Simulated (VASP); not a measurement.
Consider the following.

```xyz
3
Lattice="0.0000 3.1620 3.1620 3.1620 0.0000 3.1620 3.1620 3.1620 0.0000" Properties=species:S:1:pos:R:3 pbc="T T T"
Ba     0.1200     0.0500     0.0000
F      1.5810     1.5810     1.5810
F      4.7430     4.7430     4.7430
```

Computed with PBE GGA, VASP's PBE PAW potentials (set 64) (plane waves; VASP). Settings: 520 eV cut-off, 5×5×5 Γ-centred mesh, Gaussian smearing of 0.050 eV, potentials Ba_sv F.

Q: The ions are relaxed. Give the cell that the relaxation ends in.

A: 
```xyz
3
Lattice="0.0000 3.1620 3.1620 3.1620 0.0000 3.1620 3.1620 3.1620 0.0000" Properties=species:S:1:pos:R:3 pbc="T T T"
Ba     0.0380     3.1780     3.1620
F      1.6220     1.5980     1.5812
F      4.7840     4.7600     4.7428
```
Space group Fm-3m (225), at a tolerance of 0.03 Å.

Q: How much energy does the relaxation gain?

A: The energy (σ→0) changes by -8.0 meV/atom, in 7 ionic steps.

```csv
step,E(σ→0) (eV),max force (eV/Å),pressure (GPa),volume (Å³)
1,-17.1026,0.376,-0.68,63.23
2,-17.1118,0.292,-0.81,63.23
3,-17.1259,0.059,-1.00,63.23
4,-17.1264,0.028,-1.01,63.23
5,-17.1264,0.028,-1.01,63.23
6,-17.1266,0.020,-1.01,63.23
7,-17.1267,0.009,-1.02,63.23
```

The compound is BaF2 in the fluorite structure. In the starting cell atoms are displaced from their ideal sites. This run relaxes the ions in a fixed cell. Symmetry was kept, so distortions that lower it aren't found.
